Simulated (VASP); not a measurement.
**Input and output of a VASP HSE06 single-point calculation on InBi (zincblende)**

INCAR

```
SIGMA = 0.02
ENCUT = 520
NBANDS = 21
ISTART = 1
PREC = Accurate
NELM = 120
HFSCREEN = 0.2079
LASPH = .TRUE.
LHFCALC = .TRUE.
LCHARG = .FALSE.
NSW = 0
ALGO = Normal
EDIFF = 1E-7
IBRION = -1
LWAVE = .FALSE.
GGA = PE
PRECFOCK = Fast
LREAL = .FALSE.
ISMEAR = -1
ISIF = 2
AEXX = 0.25
```

The run starts from the orbitals of a PBE run on the same cell and mesh.

KPOINTS

```
KPOINTS created by Atomic Simulation Environment
0
Gamma
4 4 4
0 0 0
```

KPOINTS_OPT

```
special points
6
Reciprocal
0.0000000000 0.0000000000 0.0000000000 1
0.5000000000 0.0000000000 0.5000000000 1
0.5000000000 0.2500000000 0.7500000000 1
0.3750000000 0.3750000000 0.7500000000 1
0.5000000000 0.5000000000 0.5000000000 1
0.6250000000 0.2500000000 0.6250000000 1
```

POSCAR

```
In Bi
 1.0000000000000000
    -0.0000000000000000    3.3807788119918927    3.3807788119918927
     3.3807788119918927    0.0000000000000000    3.3807788119918927
     3.3807788119918927    3.3807788119918927    0.0000000000000000
 In  Bi
   1   1
Cartesian
  0.0000000000000000  0.0000000000000000 -0.0000000000000000
  1.6903894059959463  1.6903894059959463  1.6903894059959463
```

VASP ran with the recommended PBE PAW datasets (28 valence electrons in the cell).

OSZICAR

```
N       E                     dE             d eps       ncg     rms          rms(c)
DAV:   1    -0.745990705245E+01   -0.74599E+01   -0.59552E-01   422   0.796E+00    0.367E+00
DAV:   2    -0.747057558622E+01   -0.10669E-01   -0.33789E-02   389   0.120E+00    0.267E+00
DAV:   3    -0.746981916657E+01    0.75642E-03   -0.44160E-03   503   0.577E-01    0.198E+00
DAV:   4    -0.746982241713E+01   -0.32506E-05   -0.75948E-04   384   0.204E-01    0.122E+00
DAV:   5    -0.746989555349E+01   -0.73136E-04   -0.17404E-04   401   0.122E-01    0.749E-01
DAV:   6    -0.746993344994E+01   -0.37896E-04   -0.31456E-05   423   0.654E-02    0.460E-01
DAV:   7    -0.746995087556E+01   -0.17426E-04   -0.73049E-06   434   0.311E-02    0.278E-01
DAV:   8    -0.746995931476E+01   -0.84392E-05   -0.21464E-06   433   0.155E-02    0.168E-01
DAV:   9    -0.746996390177E+01   -0.45870E-05   -0.74680E-07   412   0.786E-03    0.102E-01
DAV:  10    -0.746996563934E+01   -0.17376E-05   -0.29875E-07   340   0.448E-03    0.613E-02
DAV:  11    -0.746996681337E+01   -0.11740E-05   -0.13941E-07   327   0.306E-03    0.368E-02
DAV:  12    -0.746996756354E+01   -0.75017E-06   -0.69722E-08   311   0.236E-03    0.222E-02
DAV:  13    -0.746996775343E+01   -0.18989E-06   -0.27823E-08   274   0.135E-03    0.133E-02
DAV:  14    -0.746996784197E+01   -0.88540E-07   -0.15359E-08   258   0.115E-03
   1 F= -.74699678E+01 E0= -.74693710E+01  d E =-.119359E-02
       N       E                     dE             ncg
DAV:   1    -0.353409373516E+02   -0.45443E+04      252
DAV:   2    -0.177085311482E+04   -0.17355E+04      262
DAV:   3    -0.193391518353E+04   -0.16306E+03      282
DAV:   4    -0.194046113172E+04   -0.65459E+01      315
DAV:   5    -0.194080577452E+04   -0.34464E+00      403
DAV:   6    -0.194081059953E+04   -0.48250E-02      323
DAV:   7    -0.194081077194E+04   -0.17240E-03      403
DAV:   8    -0.194081077510E+04   -0.31604E-05      360
DAV:   9    -0.194081077516E+04   -0.62869E-07      224
```

From OUTCAR

```
k-points           NKPTS =      8   k-points in BZ     NKDIM =     64   number of bands    NBANDS=     21

   NELECT =      28.0000    total number of electrons

   dimension x,y,z NGX =    36 NGY =   36 NGZ =   36
   dimension x,y,z NGXF=    72 NGYF=   72 NGZF=   72

  energy-cutoff  :      520.00
  volume of cell :       77.28
      direct lattice vectors                 reciprocal lattice vectors
     0.000000000  3.380778812  3.380778812    -0.147894916  0.147894916  0.147894916
     3.380778812  0.000000000  3.380778812     0.147894916 -0.147894916  0.147894916
     3.380778812  3.380778812  0.000000000     0.147894916  0.147894916 -0.147894916

 k-points in reciprocal lattice and weights: KPOINTS created by Atomic Simulation Env
   0.00000000  0.00000000  0.00000000       0.016
   0.25000000  0.00000000  0.00000000       0.125
   0.50000000  0.00000000  0.00000000       0.062
   0.25000000  0.25000000  0.00000000       0.094
   0.50000000  0.25000000  0.00000000       0.375
  -0.25000000  0.25000000  0.00000000       0.188
   0.50000000  0.50000000  0.00000000       0.047
  -0.25000000  0.50000000  0.25000000       0.094

 E-fermi :   4.2953

 k-point     1 :       0.0000    0.0000    0.0000
  band No.  band energies     occupation
      1     -19.9912      2.00000
      2     -19.9912      2.00000
      3     -19.9912      2.00000
      4     -19.9616      2.00000
      5     -19.9616      2.00000
      6     -12.2809      2.00000
      7     -12.2809      2.00000
      8     -12.2809      2.00000
      9     -12.2176      2.00000
     10     -12.2176      2.00000
     11      -8.2989      2.00000
     12       2.7668      2.00000
     13       4.2815      1.33337
     14       4.2815      1.33334
     15       4.2815      1.33327
     16       7.6837      0.00000
     17       7.6837      0.00000
     18       7.6837      0.00000
     19       9.9690      0.00000
     20      13.2995      0.00000
     21      13.3000      0.00000

 k-point     2 :       0.2500    0.0000    0.0000
  band No.  band energies     occupation
      1     -19.9910      2.00000
      2     -19.9901      2.00000
      3     -19.9901      2.00000
      4     -19.9606      2.00000
      5     -19.9606      2.00000
      6     -12.3068      2.00000
      7     -12.2729      2.00000
      8     -12.2729      2.00000
      9     -12.2189      2.00000
     10     -12.2189      2.00000
     11      -7.8581      2.00000
     12       0.0387      2.00000
     13       3.6843      2.00000
     14       3.6843      2.00000
     15       4.8555      0.00000
     16       8.4188      0.00000
     17       8.4188      0.00000
     18       9.1183      0.00000
     19      11.2997      0.00000
     20      12.1035      0.00000
     21      12.1035      0.00000

 k-point     3 :       0.5000    0.0000    0.0000
  band No.  band energies     occupation
      1     -19.9909      2.00000
      2     -19.9890      2.00000
      3     -19.9890      2.00000
      4     -19.9595      2.00000
      5     -19.9595      2.00000
      6     -12.3317      2.00000
      7     -12.2659      2.00000
      8     -12.2659      2.00000
      9     -12.2193      2.00000
     10     -12.2193      2.00000
     11      -7.2768      2.00000
     12      -1.6925      2.00000
     13       3.2578      2.00000
     14       3.2578      2.00000
     15       4.5459      0.00001
     16       8.5819      0.00000
     17       8.5819      0.00000
     18      10.6555      0.00000
     19      12.8025      0.00000
     20      13.8124      0.00000
     21      13.8296      0.00000

 k-point     4 :       0.2500    0.2500    0.0000
  band No.  band energies     occupation
      1     -19.9931      2.00000
      2     -19.9886      2.00000
      3     -19.9886      2.00000
      4     -19.9618      2.00000
      5     -19.9588      2.00000
      6     -12.3234      2.00000
      7     -12.2640      2.00000
      8     -12.2640      2.00000
      9     -12.2237      2.00000
     10     -12.2184      2.00000
     11      -7.7057      2.00000
     12      -0.1441      2.00000
     13       2.8624      2.00000
     14       2.8624      2.00000
     15       6.2247      0.00000
     16       6.6776      0.00000
     17      10.0062      0.00000
     18      10.0062      0.00000
     19      10.5185      0.00000
     20      13.0567      0.00000
     21      13.9412      0.00000

 k-point     5 :       0.5000    0.2500    0.0000
  band No.  band energies     occupation
      1     -19.9924      2.00000
      2     -19.9881      2.00000
      3     -19.9875      2.00000
      4     -19.9609      2.00000
      5     -19.9578      2.00000
      6     -12.3465      2.00000
      7     -12.2575      2.00000
      8     -12.2560      2.00000
      9     -12.2242      2.00000
     10     -12.2195      2.00000
     11      -7.1015      2.00000
     12      -1.6003      2.00000
     13       1.6234      2.00000
     14       2.5405      2.00000
     15       6.2197      0.00000
     16       8.1826      0.00000
     17       9.6045      0.00000
     18      10.3541      0.00000
     19      12.9288      0.00000
     20      14.0226      0.00000
     21      14.1552      0.00000

 k-point     6 :      -0.2500    0.2500    0.0000
  band No.  band energies     occupation
      1     -19.9903      2.00000
      2     -19.9896      2.00000
      3     -19.9890      2.00000
      4     -19.9596      2.00000
      5     -19.9596      2.00000
      6     -12.3349      2.00000
      7     -12.2644      2.00000
      8     -12.2608      2.00000
      9     -12.2207      2.00000
     10     -12.2203      2.00000
     11      -7.3128      2.00000
     12      -1.1910      2.00000
     13       1.5680      2.00000
     14       3.2139      2.00000
     15       6.2812      0.00000
     16       9.0810      0.00000
     17       9.2131      0.00000
     18       9.2395      0.00000
     19      11.6697      0.00000
     20      12.6922      0.00000
     21      14.3189      0.00000

 k-point     7 :       0.5000    0.5000    0.0000
  band No.  band energies     occupation
      1     -19.9950      2.00000
      2     -19.9860      2.00000
      3     -19.9860      2.00000
      4     -19.9624      2.00000
      5     -19.9560      2.00000
      6     -12.3608      2.00000
      7     -12.2466      2.00000
      8     -12.2466      2.00000
      9     -12.2322      2.00000
     10     -12.2192      2.00000
     11      -6.8842      2.00000
     12      -1.9654      2.00000
     13       2.0067      2.00000
     14       2.0067      2.00000
     15       5.8322      0.00000
     16       6.0049      0.00000
     17      12.7297      0.00000
     18      12.7297      0.00000
     19      13.4402      0.00000
     20      14.2071      0.00000
     21      15.5413      0.00000

 k-point     8 :      -0.2500    0.5000    0.2500
  band No.  band energies     occupation
      1     -19.9909      2.00000
      2     -19.9902      2.00000
      3     -19.9861      2.00000
      4     -19.9607      2.00000
      5     -19.9575      2.00000
      6     -12.3553      2.00000
      7     -12.2533      2.00000
      8     -12.2527      2.00000
      9     -12.2227      2.00000
     10     -12.2223      2.00000
     11      -6.8700      2.00000
     12      -1.8565      2.00000
     13       1.4327      2.00000
     14       1.6077      2.00000
     15       8.1136      0.00000
     16       8.3260      0.00000
     17       8.7507      0.00000
     18       9.6523      0.00000
     19      13.5759      0.00000
     20      14.6288      0.00000
     21      14.9173      0.00000

  Total        0.0655906      0.0655906      0.0655906      0.0000000      0.0000000      0.0000000
  in kB        1.3597906      1.3597906      1.3597906      0.0000000      0.0000000      0.0000000
  external PRESSURE =       1.3597906 kB  Pullay stress =       0.0000000 kB

 POSITION                                       TOTAL-FORCE (eV/Angst)
 -----------------------------------------------------------------------------------
      0.00000      0.00000      0.00000        -0.000000     -0.000000     -0.000000
      1.69039      1.69039      1.69039         0.000000      0.000000      0.000000
 -----------------------------------------------------------------------------------
    total drift:                                0.000002      0.000004      0.000001

  FREE ENERGIE OF THE ION-ELECTRON SYSTEM (eV)
  ---------------------------------------------------
  free  energy   TOTEN  =        -7.4699678420 eV

  energy  without entropy=       -7.4687742490  energy(sigma->0) =       -7.46937105
```

```json
{
  "gap between bands v and c": "0.00 eV",
  "least direct gap": "0.00 eV",
  "pressure": "0.1 GPa"
}
```

Band v is the last that the valence electrons fill when counted band by band, and c is the next.
